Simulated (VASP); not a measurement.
Output of a VASP run:

OSZICAR:
```
       N       E                     dE             d eps       ncg     rms          rms(c)
DAV:   1    -0.199407432081E+01   -0.19941E+01   -0.33076E+03  3760   0.684E+02
DAV:   2    -0.195791773615E+02   -0.17585E+02   -0.16418E+02  4952   0.985E+01
DAV:   3    -0.197687465955E+02   -0.18957E+00   -0.18419E+00  4336   0.120E+01
DAV:   4    -0.197695650935E+02   -0.81850E-03   -0.81128E-03  5400   0.519E-01
DAV:   5    -0.197695657286E+02   -0.63507E-06   -0.63508E-06  4560   0.980E-03    0.530E+00
DAV:   6    -0.185516604583E+02    0.12179E+01   -0.26781E+00  3928   0.937E+00    0.247E+00
DAV:   7    -0.183738891146E+02    0.17777E+00   -0.86530E-01  4560   0.537E+00    0.842E-01
DAV:   8    -0.183702187248E+02    0.36704E-02   -0.13393E-02  3752   0.122E+00    0.154E-01
DAV:   9    -0.183700226022E+02    0.19612E-03   -0.12462E-03  4728   0.214E-01    0.555E-02
DAV:  10    -0.183700200665E+02    0.25357E-05   -0.30916E-05  4496   0.471E-02    0.177E-02
DAV:  11    -0.183700200499E+02    0.16606E-07   -0.10356E-06  4040   0.944E-03
   1 F= -.18370020E+02 E0= -.18368189E+02  d E =-.366279E-02
```

### OUTCAR
```
------------------------ aborting loop because EDIFF is reached ----------------------------------------
  FORCE on cell =-STRESS in cart. coord.  units (eV):
  Direction    XX          YY          ZZ          XY          YZ          ZX
  --------------------------------------------------------------------------------------
  Total       -1.1215560     -1.1215555     -0.4494655     -0.0000000     -0.0000000      0.0000000
  in kB      -68.7343140    -68.7342874    -27.5453968     -0.0000000     -0.0000000      0.0000000
  external PRESSURE =     -55.0046661 kB  Pullay stress =       0.0000000 kB
  volume of cell :       26.14
      direct lattice vectors                 reciprocal lattice vectors
     1.515987000 -2.625766000  0.000000000     0.329818132 -0.190420624  0.000000000
     1.515987000  2.625766000  0.000000000     0.329818132  0.190420624  0.000000000
     0.000000000  0.000000000  3.283798000     0.000000000  0.000000000  0.304525431
 POSITION                                       TOTAL-FORCE (eV/Angst)
 -----------------------------------------------------------------------------------
      0.00000      0.00000      0.00000        -0.000000      0.000000     -0.000000
      1.51599      0.87526      1.64190         0.000000     -0.000000      0.000000
      1.51599     -0.87526      1.64190        -0.000000      0.000000     -0.000000
 -----------------------------------------------------------------------------------
    total drift:                               -0.000000     -0.000000      0.000000
  FREE ENERGIE OF THE ION-ELECTRON SYSTEM (eV)
  ---------------------------------------------------
  free  energy   TOTEN  =       -18.3700200499 eV

  energy  without entropy=      -18.3663572574  energy(sigma->0) =      -18.36818865
```
(Selected blocks of OUTCAR.)

### POSCAR
```
AlB2
1
    1.5159870000    -2.6257660000     0.0000000000
    1.5159870000     2.6257660000     0.0000000000
    0.0000000000     0.0000000000     3.2837980000
Al B
1 2
Direct
  0.0000000000   0.0000000000   0.0000000000
  0.3333330000   0.6666670000   0.5000000000
  0.6666670000   0.3333330000   0.5000000000
```

Q: Write an INCAR and KPOINTS that could have produced this output.

A: This is not unique; one that fits is the input of the run itself, PBEsol GGA, plane waves, VASP's PBE PAW potentials (set 64).

**INCAR**
```
! general
SYSTEM=AlB2
PREC  =Accurate
ENCUT =400
LREAL =.False.
LASPH =.True.

! electronic loop
EDIFF =1E-6
NELM  =100
ALGO  =Normal

! smearing
ISMEAR=0
SIGMA =0.136

! functional
GGA   =PS

! ions
ISIF  =2

! output
LWAVE =.False.
LCHARG=.False.
```

### KPOINTS
```
Automatic mesh
0
Gamma
16 16 13
0 0 0
```

POTCAR, in this order: Al B (PBE.64 set). Program: vasp_std.

At this cut-off the stress carries a Pulay error, which pulls relaxed volumes low.

The structure is a typed AlB2 crystal (P6/mmm). The cell was not relaxed at this level. The run is one of a series of settings (GGA = PS against the base run), some of them coarse on purpose. The electron count is odd and the run is not spin-polarised, which forces a metal.
